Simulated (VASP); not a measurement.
# KLiBr2 (CuAu-ordered zincblende type (invented)) (P-4m2) in VASP: notebook, part 2 of 2

VASP 6.6.1.

## 4. Single point, PBE

This run uses another cell than the first one, of 36.45 Å³/atom.

Input file INCAR:

```
SYSTEM = KLiBr2
ALGO = Normal ; EDIFF = 1E-6
ENCUT = 520 ; GGA = PE
ISIF = 2 ; ISMEAR = 0
LASPH = .TRUE. ; LCHARG = .TRUE.
LELF = .TRUE. ; LREAL = .FALSE.
LVHAR = .TRUE. ; LWAVE = .FALSE.
NBANDS = 21 ; NELM = 60
PREC = Accurate ; SIGMA = 0.01
```

Input file KPOINTS:

```
k-points
0
G
  6 6 4
  0 0 0
```

Input file POSCAR:

```
KLiBr2
1.0
    4.5976434986      0.0000000000      0.0000000000
    0.0000000000      4.5976434986      0.0000000000
    0.0000000000      0.0000000000      6.8981623167
Li K Br
1 1 2
Direct
    0.0000000000      0.0000000000      0.0000000000
    0.5000000000      0.5000000000      0.5000000000
    0.0000000000      0.5000000000      0.1848718450
    0.5000000000      0.0000000000      0.8151281550
```

Potentials or basis: VASP PAW PBE potentials, release 64 (Li_sv, K_sv, Br).

Run with:

```console
cat potpaw_PBE.64/Li_sv/POTCAR potpaw_PBE.64/K_sv/POTCAR potpaw_PBE.64/Br/POTCAR > POTCAR
mpirun -np 1 vasp_std > vasp.out
```

OUTCAR:

```text
SYSTEM = KLiBr2
   EDIFF = 1E-6
   ENCUT = 520
   GGA = PE
   ISIF = 2
   ISMEAR = 0
   LASPH = .TRUE.
   LREAL = .FALSE.
   NELM = 60
   PREC = Accurate

 ion  position               nearest neighbor table
   1  0.000  0.000  0.000-   3 2.63   4 2.63   3 2.63   4 2.63
   2  0.500  0.500  0.500-   3 3.16   4 3.16   4 3.16   3 3.16
   3  0.000  0.500  0.185-   1 2.63   1 2.63   2 3.16   2 3.16
   4  0.500  0.000  0.815-   1 2.63   1 2.63   2 3.16   2 3.16

[... 777 lines left out ...]
  Direction    XX          YY          ZZ          XY          YZ          ZX
  --------------------------------------------------------------------------------------
  -------------------------------------------------------------------------------------
  Total        0.0053102      0.0053102      0.0111784      0.0000000      0.0000000      0.0000000
  in kB        0.0583472      0.0583472      0.1228247      0.0000000      0.0000000      0.0000000
  external PRESSURE =       0.0798397 kB  Pullay stress =       0.0000000 kB

 VOLUME and BASIS-vectors are now :
 -----------------------------------------------------------------------------
  energy-cutoff  :      520.00
  volume of cell :      145.82
      direct lattice vectors                 reciprocal lattice vectors
     4.597643499  0.000000000  0.000000000     0.217502727  0.000000000  0.000000000
     0.000000000  4.597643499  0.000000000     0.000000000  0.217502727  0.000000000
     0.000000000  0.000000000  6.898162317     0.000000000  0.000000000  0.144966145

 POSITION                                       TOTAL-FORCE (eV/Angst)
 -----------------------------------------------------------------------------------
      0.00000      0.00000      0.00000         0.000000     -0.000000      0.000000
      2.29882      2.29882      3.44908        -0.000000      0.000000      0.000000
      0.00000      2.29882      1.27528         0.000000     -0.000000     -0.005616
      2.29882      0.00000      5.62289         0.000000     -0.000000      0.005616
 -----------------------------------------------------------------------------------
    total drift:                                0.000000      0.000000      0.000000

  FREE ENERGIE OF THE ION-ELECTRON SYSTEM (eV)
  ---------------------------------------------------
  free  energy   TOTEN  =       -12.5743187323 eV

  energy  without entropy=      -12.5743187323  energy(sigma->0) =      -12.57431873
```

stdout:

```text
POSCAR found type information on POSCAR LiK Br
 POSCAR found :  3 types and       4 ions
 scaLAPACK will be used
 LDA part: xc-table for (Slater+PW92), standard interpolation
 POSCAR, INCAR and KPOINTS ok, starting setup
 FFT: planning ... GRIDC
 FFT: planning ... GRID_SOFT
 FFT: planning ... GRID
 WAVECAR not read
 entering main loop
```

Run time: 51 s. Hardware: 1 thread of Intel Xeon Platinum 8488C (Sapphire Rapids), shared host; peak memory 0.29 GiB.

Results:

| Quantity | Value |
| --- | --- |
| Free energy | -12.5743 eV |
| Largest force | 0.006 eV/Å |
| Band gap on the k mesh | 4.10 eV (least direct gap 4.13 eV) |

Forces in eV/Å, atoms in the order of the input:
```
Li   0.000  0.000  0.000
K    0.000  0.000  0.000
Br   0.000  0.000 -0.006
Br   0.000  0.000  0.006
```

Caveat: the cutoff is under 1.25 times the usual one of these potentials, so pressure, stress and relaxed cells hold a basis-set (Pulay) error. A k mesh can miss the band edges.

## 5. Relaxation of cell and atoms, PBE

This run uses another cell than the first one, of 36.34 Å³/atom.

Input file INCAR:

```
SYSTEM = KLiBr2
PREC = Accurate
ENCUT = 600
EDIFF = 1E-6
ISMEAR = 0
SIGMA = 0.1
LREAL = .FALSE.
LASPH = .TRUE.
NELM = 100
ALGO = Normal
ISIF = 3
LWAVE = .FALSE.
LCHARG = .FALSE.
GGA = PE
IBRION = 2
NSW = 100
EDIFFG = -0.05
```

Input file KPOINTS:

```
Automatic mesh
0
G
  4 4 4
  0 0 0
```

Input file POSCAR:

```
KLiBr2
1.0
    4.6840800000      0.0000000000      0.0000000000
    0.0000000000      4.6840800000      0.0000000000
    0.0000000000      0.0000000000      6.6242900000
Li K Br
1 1 2
Direct
    0.0000000000      0.0000000000      0.0000000000
    0.5000000000      0.5000000000      0.5000000000
    0.0000000000      0.5000000000      0.2500000000
    0.5000000000      0.0000000000      0.7500000000
```

Potentials or basis: VASP PAW PBE potentials, release 64 (Li_sv, K_sv, Br).

Run with:

```console
cat potpaw_PBE.64/Li_sv/POTCAR potpaw_PBE.64/K_sv/POTCAR potpaw_PBE.64/Br/POTCAR > POTCAR
mpirun -np 1 vasp_std > vasp.out
```

OUTCAR:

```text
SYSTEM = KLiBr2
   PREC = Accurate
   ENCUT = 600
   EDIFF = 1E-6
   ISMEAR = 0
   LREAL = .FALSE.
   LASPH = .TRUE.
   NELM = 100
   ISIF = 3
   GGA = PE
   IBRION = 2
   NSW = 100
   EDIFFG = -0.05

 ion  position               nearest neighbor table
   1  0.000  0.000  0.000-
   2  0.500  0.500  0.500-   3 2.87   4 2.87   4 2.87   3 2.87
   3  0.000  0.500  0.250-   2 2.87   2 2.87
   4  0.500  0.000  0.750-   2 2.87   2 2.87

  LATTYP: Found a simple tetragonal cell.
 ALAT       =     4.6840800000
 C/A-ratio  =     1.4142136770

  Lattice vectors:

 A1 = (   4.6840800000,   0.0000000000,   0.0000000000)
 A2 = (   0.0000000000,   4.6840800000,   0.0000000000)
 A3 = (   0.0000000000,   0.0000000000,   6.6242900000)

Analysis of symmetry for initial positions (statically):
=====================================================================
 Subroutine PRICEL returns:
 Original cell was already a primitive cell.

 Routine SETGRP: Setting up the symmetry group for a
 simple tetragonal supercell.

 Subroutine GETGRP returns: Found  8 space group operations
 (whereof  8 operations were pure point group operations)
[... 164 lines left out ...]

------------------------ aborting loop because EDIFF is reached ----------------------------------------

  FORCE on cell =-STRESS in cart. coord.  units (eV):
  Direction    XX          YY          ZZ          XY          YZ          ZX
  --------------------------------------------------------------------------------------
  -------------------------------------------------------------------------------------
  Total        1.8341826      1.8341826      1.8051839      0.0000000      0.0000000     -0.0000000
  in kB       20.2192577     20.2192577     19.8995882      0.0000000      0.0000000     -0.0000000
  external PRESSURE =      20.1127012 kB  Pullay stress =       0.0000000 kB
[... 95 lines left out ...]
  FREE ENERGIE OF THE ION-ELECTRON SYSTEM (eV)
  ---------------------------------------------------
  free  energy   TOTEN  =       -12.2983197595 eV

  energy  without entropy=      -12.2983197595  energy(sigma->0) =      -12.29831976

[... ionic steps 4 to 8 ...]

--------------------------------------- Ionic step        9  -------------------------------------------

 number of electron      26.0000007 magnetization

------------------------ aborting loop because EDIFF is reached ----------------------------------------
[... 71 lines left out ...]
--------------------------------------- Ionic step       11  -------------------------------------------

 number of electron      26.0000011 magnetization

 Free energy of the ion-electron system (eV)
  ---------------------------------------------------
  ext. energy  EPLUGINS =         0.00000000
  ---------------------------------------------------
  free energy    TOTEN  =       -12.57305880 eV

  energy without entropy =      -12.57305880  energy(sigma->0) =      -12.57305880

 E-fermi :  -1.6254     XC(G=0):  -6.6253

 val. band max:       -2.1539590244   @ k =   0.0000   0.0000   0.5000
 cond. band min:       1.9497933655   @ k =   0.0000   0.0000   0.0000
 fundamental gap:      4.1037523899
 Fermi energy:        -1.6254053551

 k-point     1 :       0.0000    0.0000    0.0000
  band No.  band energies     occupation
      1     -46.1967      2.00000
      2     -30.2740      2.00000
      3     -14.5939      2.00000
      4     -14.5881      2.00000
      5     -13.7948      2.00000
      6     -13.7948      2.00000
[... 380 lines left out ...]
  FREE ENERGIE OF THE ION-ELECTRON SYSTEM (eV)
  ---------------------------------------------------
  free  energy   TOTEN  =       -12.5730588040 eV

  energy  without entropy=      -12.5730588040  energy(sigma->0) =      -12.57305880

 reached required accuracy - stopping structural energy minimisation
```

CONTCAR:

```text
KLiBr2
   1.00000000000000
     4.6287605684817690    0.0000000000000000   -0.0000000000000000
     0.0000000000000000    4.6287605684817690    0.0000000000000000
    -0.0000000000000000    0.0000000000000000    6.8024346119548191
  Li              K               Br
     1     1     2
Direct
     0.0000000000000000    0.0000000000000000    0.0000000000000000
     0.5000000000000000    0.5000000000000000    0.5000000000000000
     0.0000000000000000    0.5000000000000000    0.1825644209120654
     0.5000000000000000    0.0000000000000000    0.8174355790879346

  0.00000000E+00  0.00000000E+00  0.00000000E+00
  0.00000000E+00  0.00000000E+00  0.00000000E+00
  0.00000000E+00  0.00000000E+00  0.00000000E+00
  0.00000000E+00  0.00000000E+00  0.00000000E+00
```

It took 4.9 min on 1 thread of Intel Xeon Platinum 8488C (Sapphire Rapids), shared host; peak memory 0.33 GiB.

Results:

- Free energy: -12.5731 eV
- Relaxed volume: 36.44 Å³/atom
- Relaxed cell: a = 4.629 Å, b = 4.629 Å, c = 6.802 Å, α = 90.00°, β = 90.00°, γ = 90.00°
- Space group after relaxing (to 0.1 Å): P-4m2 (No. 115)
- Energy gained by relaxing: 156.9 meV/atom
- Ionic steps: 11
- Pressure after relaxing: 0.0 GPa
- Largest force after relaxing: 0.009 eV/Å
- Band gap on the k mesh: 4.10 eV (least direct gap 4.14 eV)

Forces on the atoms (eV/Å):
```
Li   0.000  0.000  0.000
K    0.000  0.000  0.000
Br   0.000  0.000  0.009
Br   0.000  0.000 -0.009
```

The path:
```csv
step,energy change (eV),largest force (eV/Å),pressure (GPa),volume (Å³)
1,0.0000,1.3889,2.01,145.34
2,-0.2329,0.9795,0.49,155.15
3,-0.3529,0.5588,-0.87,169.49
4,-0.3545,0.5267,-0.96,170.91
5,-0.4359,0.4683,-0.84,165.72
6,-0.6024,0.2215,-0.24,150.76
7,-0.2759,0.8110,3.28,123.51
8,-0.6198,0.1448,0.07,146.26
9,-0.6235,0.0542,0.33,142.94
10,-0.6237,0.0705,0.29,143.52
11,-0.6277,0.0092,0.03,145.75
```

Final structure:
```cif
data_structure
_symmetry_space_group_name_H-M 'P 1'
_symmetry_Int_Tables_number 1
_cell_length_a 4.6288
_cell_length_b 4.6288
_cell_length_c 6.8024
_cell_angle_alpha 90.000
_cell_angle_beta 90.000
_cell_angle_gamma 90.000
_cell_volume 145.75
loop_
_atom_site_label
_atom_site_type_symbol
_atom_site_fract_x
_atom_site_fract_y
_atom_site_fract_z
_atom_site_occupancy
Li1 Li 0.00000 0.00000 0.00000 1
K1 K 0.50000 0.50000 0.50000 1
Br1 Br 0.00000 0.50000 0.18256 1
Br2 Br 0.50000 0.00000 0.81744 1
```

Levels at points of the mesh, in eV from the valence-band top:
| k point | band 9 | band 10 | band 11 | band 12 | band 13 | band 14 | band 15 | band 16 | band 17 |
| --- | --- | --- | --- | --- | --- | --- | --- | --- | --- |
| (0.00, 0.00, 0.00) | -0.77 | -0.77 | -0.22 | -0.03 | -0.03 | 4.10 | 5.58 | 7.20 | 8.45 |
| (0.50, 0.00, 0.00) | -1.03 | -0.59 | -0.34 | -0.30 | -0.09 | 6.29 | 6.32 | 6.91 | 7.83 |
| (0.50, 0.50, 0.00) | -1.03 | -0.70 | -0.57 | -0.57 | -0.04 | 6.08 | 6.08 | 6.39 | 8.80 |
| (0.00, 0.00, 0.50) | -0.79 | -0.79 | -0.58 | 0.00 | 0.00 | 5.23 | 5.74 | 6.87 | 7.98 |
| (0.50, 0.00, 0.50) | -1.22 | -0.58 | -0.27 | -0.10 | -0.07 | 5.93 | 6.66 | 7.57 | 7.73 |
| (0.50, 0.50, 0.50) | -0.82 | -0.82 | -0.58 | -0.58 | -0.29 | 6.46 | 6.46 | 6.65 | 8.81 |

Caveat: the cutoff is under 1.25 times the usual one of these potentials, so pressure, stress and relaxed cells hold a basis-set (Pulay) error. A k mesh can miss the band edges.

## 6. Relaxation of the atoms, PBE (strain hydro of -0.005)

Input file INCAR:

```
SYSTEM = KLiBr2
PREC = Accurate ; ENCUT = 520
EDIFF = 1E-6 ; ISMEAR = 0
SIGMA = 0.01 ; LREAL = .False.
LASPH = .True. ; NELM = 80
ALGO = Normal ; ISIF = 2
LWAVE = .False. ; LCHARG = .False.
GGA = PE ; IBRION = 2
NSW = 50 ; EDIFFG = -0.002
```

Input file KPOINTS:

```
Automatic mesh
0
Gamma
  4 4 4
  0 0 0
```

Input file POSCAR:

```
KLiBr2
1.0
    4.5746552811      0.0000000000      0.0000000000
    0.0000000000      4.5746552811      0.0000000000
    0.0000000000      0.0000000000      6.8636715051
Li K Br
1 1 2
Direct
    0.0000000000      0.0000000000      0.0000000000
    0.5000000000      0.5000000000      0.5000000000
    0.0000000000      0.5000000000      0.1848718450
    0.5000000000      0.0000000000      0.8151281550
```

Potentials or basis: VASP PAW PBE potentials, release 64 (Li_sv, K_sv, Br).

Run with:

```console
cat potpaw_PBE.64/Li_sv/POTCAR potpaw_PBE.64/K_sv/POTCAR potpaw_PBE.64/Br/POTCAR > POTCAR
mpirun -np 1 vasp_std > vasp.out
```

OUTCAR:

```text
SYSTEM = KLiBr2
   PREC = Accurate
   ENCUT = 520
   EDIFF = 1E-6
   ISMEAR = 0
   LREAL = .False.
   LASPH = .True.
   NELM = 80
   ISIF = 2
   GGA = PE
   IBRION = 2
   NSW = 50
   EDIFFG = -0.002

 ion  position               nearest neighbor table
   1  0.000  0.000  0.000-   3 2.62   4 2.62   3 2.62   4 2.62
   2  0.500  0.500  0.500-   3 3.15   4 3.15   4 3.15   3 3.15
   3  0.000  0.500  0.185-   1 2.62   1 2.62   2 3.15   2 3.15
   4  0.500  0.000  0.815-   1 2.62   1 2.62   2 3.15   2 3.15

  LATTYP: Found a simple tetragonal cell.
 ALAT       =     4.5746552811
 C/A-ratio  =     1.5003691171

  Lattice vectors:

[... 182 lines left out ...]
  Direction    XX          YY          ZZ          XY          YZ          ZX
  --------------------------------------------------------------------------------------
  -------------------------------------------------------------------------------------
  Total        0.1854397      0.1854397      0.2235104      0.0000000      0.0000000      0.0000000
  in kB        2.0684262      2.0684262      2.4930738      0.0000000      0.0000000      0.0000000
  external PRESSURE =       2.2099754 kB  Pullay stress =       0.0000000 kB
[... 139 lines left out ...]
--------------------------------------- Ionic step        5  -------------------------------------------

 number of electron      26.0000010 magnetization

 Free energy of the ion-electron system (eV)
  ---------------------------------------------------
  ext. energy  EPLUGINS =         0.00000000
  ---------------------------------------------------
  free energy    TOTEN  =       -12.57230590 eV

  energy without entropy =      -12.57230590  energy(sigma->0) =      -12.57230590

 E-fermi :  -2.0271     XC(G=0):  -6.6786

 val. band max:       -2.0925972831   @ k =   0.0000   0.0000   0.5000
 cond. band min:       2.0218189669   @ k =   0.0000   0.0000   0.0000
 fundamental gap:      4.1144162500
 Fermi energy:        -2.0271335078

 k-point     1 :       0.0000    0.0000    0.0000
  band No.  band energies     occupation
      1     -46.0866      2.00000
      2     -30.2104      2.00000
      3     -14.5642      2.00000
      4     -14.5496      2.00000
      5     -13.7321      2.00000
      6     -13.7321      2.00000
[... 380 lines left out ...]
  FREE ENERGIE OF THE ION-ELECTRON SYSTEM (eV)
  ---------------------------------------------------
  free  energy   TOTEN  =       -12.5723059030 eV

  energy  without entropy=      -12.5723059030  energy(sigma->0) =      -12.57230590

 reached required accuracy - stopping structural energy minimisation
```

It took 65 s on 1 thread of Intel Xeon Platinum 8488C (Sapphire Rapids), shared host; peak memory 0.28 GiB.

Results:

* Free energy: -12.5723 eV
* Energy gained by relaxing: 0.0 meV/atom
* Ionic steps: 5
* Band gap on the k mesh: 4.11 eV (least direct gap 4.15 eV)

Final structure:
```xyz
4
Lattice="4.5747 0.0000 0.0000 0.0000 4.5747 0.0000 0.0000 0.0000 6.8637" Properties=species:S:1:pos:R:3 pbc="T T T"
Li    0.0000    0.0000    0.0000
K     2.2873    2.2873    3.4318
Br    0.0000    2.2873    1.2638
Br    2.2873    0.0000    5.5999
```

Caveat: the cell differs from its parent crystal (strain hydro of -0.005); the cutoff is under 1.25 times the usual one of these potentials, so pressure, stress and relaxed cells hold a basis-set (Pulay) error.

## 7. The runs side by side

```tsv
task	cell	k mesh	cutoff (eV)	smearing	gap on the mesh (eV)	largest force (eV/Å)
single point	a = 4.575, b = 4.575, c = 6.864 Å, 4 atoms, atomic positions A	4 × 4 × 4	520	gaussian 0.01 eV	4.12	0.01
single point	a = 4.643, b = 4.643, c = 6.763 Å, 4 atoms, atomic positions B	4 × 4 × 4	520	gaussian 0.1 eV	4.11	0.02
single point	a = 4.598, b = 4.598, c = 6.898 Å, 4 atoms, atomic positions A	6 × 6 × 4	520	gaussian 0.01 eV	4.10	0.01
relaxation of cell and atoms	relaxed from a = 4.684, b = 4.684, c = 6.624 Å, 4 atoms, atomic positions C	4 × 4 × 4	600	gaussian 0.1 eV	4.10	0.01
relaxation of the atoms	atoms relaxed from a = 4.575, b = 4.575, c = 6.864 Å, 4 atoms, atomic positions A	4 × 4 × 4	520	gaussian 0.01 eV	4.11	-
```

Alike in all rows: level PBE; potentials or basis VASP PAW PBE potentials, release 64 (Li_sv, K_sv, Br); no spin polarisation.

Caveats: the cutoff is under 1.25 times the usual one of these potentials, so pressure, stress and relaxed cells hold a basis-set (Pulay) error.

Total energies depend on the potentials used, so only differences within one code and one set of settings carry meaning.
